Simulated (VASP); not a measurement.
These are PBE GGA, VASP's PBE PAW potentials (set 64) (plane waves; VASP) values and carry that method's errors.

VASP ran on this input.

**POSCAR**
```
Al(110) slab
1
    2.8537174425    -0.0000000000    -0.0000000000
   -0.0000000000     4.0357665639     0.0000000000
    0.0000000000     0.0000000000    29.2158727754
Al
10
Direct
  0.0000000000   0.0000000000   0.2802270000
  0.5000000000   0.5000000000   0.3290650000
  0.0000000000   0.0000000000   0.3779040000
  0.5000000000   0.5000000000   0.4267420000
  0.0000000000   0.0000000000   0.4755810000
  0.5000000000   0.5000000000   0.5244190000
  0.0000000000   0.0000000000   0.5732580000
  0.5000000000   0.5000000000   0.6220960000
  0.0000000000   0.0000000000   0.6709350000
  0.5000000000   0.5000000000   0.7197730000
```

**INCAR**
```
SYSTEM=Al(110) slab
PREC=Normal; ENCUT=400; LREAL=.False.
LASPH=.True.
EDIFF=1E-5; NELM=100; NELMIN=4
ALGO=Normal
ISMEAR=1; SIGMA=0.1
GGA=PE
IBRION=2; NSW=50; ISIF=2
EDIFFG=-0.03
LWAVE=.True.; LCHARG=.False.
DIPOL=0.5 0.5 0.5
LDIPOL=.True.; IDIPOL=3
```

KPOINTS:
```
Automatic
0
G
 10 7 1
0 0 0
```

POTCAR, in this order: Al (PBE.64 set). Program: vasp_std.

The resulting files:

OSZICAR:
```
       N       E                     dE             d eps       ncg     rms          rms(c)
DAV:   1     0.777006304036E+02    0.77701E+02   -0.85241E+03  1008   0.857E+02
DAV:   2    -0.315409278068E+02   -0.10924E+03   -0.10313E+03  1385   0.149E+02
DAV:   3    -0.371656989307E+02   -0.56248E+01   -0.54256E+01  1443   0.328E+01
DAV:   4    -0.373722045219E+02   -0.20651E+00   -0.20454E+00  1634   0.735E+00
DAV:   5    -0.373790752174E+02   -0.68707E-02   -0.68439E-02  1612   0.117E+00    0.462E+00
DAV:   6    -0.376599244063E+02   -0.28085E+00   -0.21424E+01  1242   0.155E+01    0.378E+00
DAV:   7    -0.360912487268E+02    0.15687E+01   -0.10366E+01  1257   0.142E+01    0.207E+00
DAV:   8    -0.360686214389E+02    0.22627E-01   -0.13182E+00  1266   0.427E+00    0.725E-01
DAV:   9    -0.360311924467E+02    0.37429E-01   -0.11898E-01  1263   0.160E+00    0.339E-01
DAV:  10    -0.360277697399E+02    0.34227E-02   -0.21396E-02  1417   0.641E-01    0.242E-01
DAV:  11    -0.360256122420E+02    0.21575E-02   -0.31890E-03  1302   0.272E-01    0.106E-01
DAV:  12    -0.360252570177E+02    0.35522E-03   -0.54847E-04  1494   0.973E-02    0.102E-01
DAV:  13    -0.360254379334E+02   -0.18092E-03   -0.98146E-04  1138   0.104E-01    0.474E-02
DAV:  14    -0.360254495292E+02   -0.11596E-04   -0.14301E-04  1427   0.492E-02    0.269E-02
DAV:  15    -0.360257649746E+02   -0.31545E-03   -0.10715E-04  1128   0.411E-02    0.160E-02
DAV:  16    -0.360258420674E+02   -0.77093E-04   -0.53424E-05  1046   0.271E-02    0.578E-03
DAV:  17    -0.360259200715E+02   -0.78004E-04   -0.14849E-05   941   0.152E-02    0.625E-03
DAV:  18    -0.360259409518E+02   -0.20880E-04   -0.19015E-05   884   0.115E-02    0.269E-03
DAV:  19    -0.360259690825E+02   -0.28131E-04   -0.34119E-06   783   0.785E-03    0.133E-03
DAV:  20    -0.360260039356E+02   -0.34853E-04   -0.46240E-06   761   0.689E-03    0.184E-03
DAV:  21    -0.360260113290E+02   -0.73934E-05   -0.94813E-07   684   0.470E-03
   1 F= -.36026011E+02 E0= -.36025620E+02  d E =-.360260E+02
       N       E                     dE             d eps       ncg     rms          rms(c)
DAV:   1    -0.360328498623E+02   -0.68459E-02   -0.41594E-02  1100   0.113E+00    0.784E-02
DAV:   2    -0.360329689425E+02   -0.11908E-03   -0.29743E-03  1337   0.295E-01    0.397E-02
DAV:   3    -0.360328841943E+02    0.84748E-04   -0.11329E-03  1206   0.162E-01    0.201E-02
DAV:   4    -0.360328679003E+02    0.16294E-04   -0.21310E-04  1423   0.800E-02    0.308E-02
DAV:   5    -0.360328721436E+02   -0.42433E-05   -0.27721E-05  1055   0.311E-02
   2 F= -.36032872E+02 E0= -.36032621E+02  d E =-.686081E-02
       N       E                     dE             d eps       ncg     rms          rms(c)
DAV:   1    -0.360455739029E+02   -0.12706E-01   -0.37351E-01  1113   0.338E+00    0.243E-01
DAV:   2    -0.360466800475E+02   -0.11061E-02   -0.28154E-02  1324   0.902E-01    0.119E-01
DAV:   3    -0.360458328181E+02    0.84723E-03   -0.11589E-02  1199   0.512E-01    0.606E-02
DAV:   4    -0.360456639032E+02    0.16891E-03   -0.20549E-03  1471   0.250E-01    0.925E-02
DAV:   5    -0.360457016367E+02   -0.37734E-04   -0.27939E-04  1531   0.944E-02    0.583E-02
DAV:   6    -0.360456908591E+02    0.10778E-04   -0.64660E-05  1047   0.370E-02    0.226E-02
DAV:   7    -0.360456862034E+02    0.46557E-05   -0.48202E-05  1172   0.306E-02
   3 F= -.36045686E+02 E0= -.36045577E+02  d E =-.196749E-01
       N       E                     dE             d eps       ncg     rms          rms(c)
DAV:   1    -0.360347427229E+02    0.10948E-01   -0.14833E+00  1113   0.675E+00    0.489E-01
DAV:   2    -0.360397934931E+02   -0.50508E-02   -0.11618E-01  1314   0.183E+00    0.242E-01
DAV:   3    -0.360358713833E+02    0.39221E-02   -0.49439E-02  1189   0.107E+00    0.119E-01
DAV:   4    -0.360351555163E+02    0.71587E-03   -0.84974E-03  1448   0.514E-01    0.184E-01
DAV:   5    -0.360353003825E+02   -0.14487E-03   -0.11510E-03  1541   0.191E-01    0.123E-01
DAV:   6    -0.360352665199E+02    0.33863E-04   -0.20683E-04  1377   0.682E-02    0.365E-02
DAV:   7    -0.360352487747E+02    0.17745E-04   -0.20101E-04  1280   0.607E-02    0.545E-02
DAV:   8    -0.360352494736E+02   -0.69894E-06   -0.10503E-05   753   0.196E-02
   4 F= -.36035249E+02 E0= -.36034793E+02  d E =-.923814E-02
       N       E                     dE             d eps       ncg     rms          rms(c)
DAV:   1    -0.360474213885E+02   -0.12173E-01   -0.76407E-01  1118   0.486E+00    0.350E-01
DAV:   2    -0.360498014707E+02   -0.23801E-02   -0.58184E-02  1309   0.129E+00    0.184E-01
DAV:   3    -0.360479851027E+02    0.18164E-02   -0.24374E-02  1194   0.742E-01    0.906E-02
DAV:   4    -0.360476253028E+02    0.35980E-03   -0.41899E-03  1422   0.357E-01    0.144E-01
DAV:   5    -0.360477161880E+02   -0.90885E-04   -0.62539E-04  1602   0.138E-01    0.869E-02
DAV:   6    -0.360476752814E+02    0.40907E-04   -0.13250E-04  1208   0.521E-02    0.349E-02
DAV:   7    -0.360476594442E+02    0.15837E-04   -0.10566E-04  1281   0.424E-02    0.445E-02
DAV:   8    -0.360476601414E+02   -0.69716E-06   -0.56564E-06   664   0.140E-02
   5 F= -.36047660E+02 E0= -.36047464E+02  d E =-.216488E-01
       N       E                     dE             d eps       ncg     rms          rms(c)
DAV:   1    -0.360485658977E+02   -0.90645E-03   -0.16768E-02  1013   0.699E-01    0.434E-02
DAV:   2    -0.360485626420E+02    0.32556E-05   -0.75626E-04  1281   0.158E-01    0.320E-02
DAV:   3    -0.360485583646E+02    0.42774E-05   -0.96385E-05  1380   0.528E-02    0.174E-02
DAV:   4    -0.360485633715E+02   -0.50069E-05   -0.10043E-04   968   0.475E-02    0.160E-02
DAV:   5    -0.360485558629E+02    0.75085E-05   -0.51812E-05  1063   0.349E-02
   6 F= -.36048556E+02 E0= -.36048268E+02  d E =-.895722E-03
```

**OUTCAR**
```
------------------------ aborting loop because EDIFF is reached ----------------------------------------
  FORCE on cell =-STRESS in cart. coord.  units (eV):
  Direction    XX          YY          ZZ          XY          YZ          ZX
  --------------------------------------------------------------------------------------
  Total       -3.6027668     -0.0926091      0.5706113      0.0000000      0.0000000      0.0000000
  in kB      -17.1550055     -0.4409692      2.7170340      0.0000000      0.0000000      0.0000000
  external PRESSURE =      -4.9596469 kB  Pullay stress =       0.0000000 kB
  volume of cell :      336.48
      direct lattice vectors                 reciprocal lattice vectors
     2.853717442  0.000000000  0.000000000     0.350420117  0.000000000  0.000000000
     0.000000000  4.035766564  0.000000000     0.000000000  0.247784401  0.000000000
     0.000000000  0.000000000 29.215872775     0.000000000  0.000000000  0.034227969
 POSITION                                       TOTAL-FORCE (eV/Angst)
 -----------------------------------------------------------------------------------
      0.00000      0.00000      8.22600         0.000000      0.000000     -0.024735
      1.42686      2.01788      9.56476         0.000000      0.000000     -0.024766
      0.00000      0.00000     11.03233         0.000000      0.000000      0.006985
      1.42686      2.01788     12.42791         0.000000      0.000000     -0.014317
      0.00000      0.00000     13.92024         0.000000      0.000000     -0.013720
      1.42686      2.01788     15.29564         0.000000      0.000000      0.013720
      0.00000      0.00000     16.78796         0.000000      0.000000      0.014317
      1.42686      2.01788     18.18354         0.000000      0.000000     -0.006985
      0.00000      0.00000     19.65111         0.000000      0.000000      0.024766
      1.42686      2.01788     20.98988         0.000000      0.000000      0.024735
 -----------------------------------------------------------------------------------
    total drift:                               -0.000000     -0.000000      0.000000
  FREE ENERGIE OF THE ION-ELECTRON SYSTEM (eV)
  ---------------------------------------------------
  free  energy   TOTEN  =       -36.0485558629 eV

  energy  without entropy=      -36.0476929328  energy(sigma->0) =      -36.04826822

 reached required accuracy - stopping structural energy minimisation
```
(Selected blocks of OUTCAR.)

**CONTCAR**
```
Al(110) slab
   1.00000000000000
     2.8537174424999998    0.0000000000000000    0.0000000000000000
     0.0000000000000000    4.0357665639000002    0.0000000000000000
     0.0000000000000000    0.0000000000000000   29.2158727754000012
  Al
    10
Direct
     0.0000000000000000    0.0000000000000000    0.2815591832911170
     0.5000000000000000    0.5000000000000000    0.3273824196788975
     0.0000000000000000    0.0000000000000000    0.3776142406202192
     0.5000000000000000    0.5000000000000000    0.4253822690135429
     0.0000000000000000    0.0000000000000000    0.4764614483267473
     0.5000000000000000    0.5000000000000000    0.5235385516732528
     0.0000000000000000    0.0000000000000000    0.5746177309864571
     0.5000000000000000    0.5000000000000000    0.6223857593797807
     0.0000000000000000    0.0000000000000000    0.6726175803211025
     0.5000000000000000    0.5000000000000000    0.7184408167088832
```

OUTCAR:
```
 val. band max:        1.8543062545   @ k =   0.4000   0.4286   0.0000

 cond. band min:       1.9043088476   @ k =   0.1000   0.0000   0.0000


 Fermi energy:         1.8706599297

 k-point     1 :       0.0000    0.0000    0.0000
  band No.  band energies     occupation
      1      -9.1004      2.00000
      2      -8.6422      2.00000
      3      -7.8417      2.00000
      4      -6.7289      2.00000
      5      -5.3817      2.00000
      6      -3.7400      2.00000
      7      -2.0611      2.00000
      8      -0.8837      2.00000
      9      -0.4681      2.00000
     10      -0.3457      2.00000
     11       0.2671      2.00000
     12       0.4746      2.00000
     13       0.9438      2.00000
     14       1.3122      2.00000
     15       1.3809      2.00000
     16       1.7364      2.06727
     17       2.5727     -0.00000
     18       2.9519     -0.00000
     19       3.2221     -0.00000
     20       4.2585      0.00000
     21       4.3682      0.00000

 k-point     2 :       0.1000    0.0000    0.0000
  band No.  band energies     occupation
      1      -8.9189      2.00000
      2      -8.4612      2.00000
      3      -7.6616      2.00000
      4      -6.5499      2.00000
      5      -5.2041      2.00000
      6      -3.5647      2.00000
      7      -1.8888      2.00000
      8      -0.7173      2.00000
      9      -0.3017      2.00000
     10      -0.1802      2.00000
     11       0.4336      2.00000
     12       0.6483      2.00000
     13       1.1162      2.00000
     14       1.4788      2.00000
     15       1.5303      2.00002
     16       1.9043      0.46465
     17       2.7391     -0.00000
     18       3.1098     -0.00000
     19       3.3267     -0.00000
     20       4.4261      0.00000
     21       4.5082      0.00000

 k-point     3 :       0.2000    0.0000    0.0000
  band No.  band energies     occupation
      1      -8.3758      2.00000
      2      -7.9197      2.00000
      3      -7.1227      2.00000
...
```

The cell is a thin slab with vacuum, built from Al (fcc): (110) face.
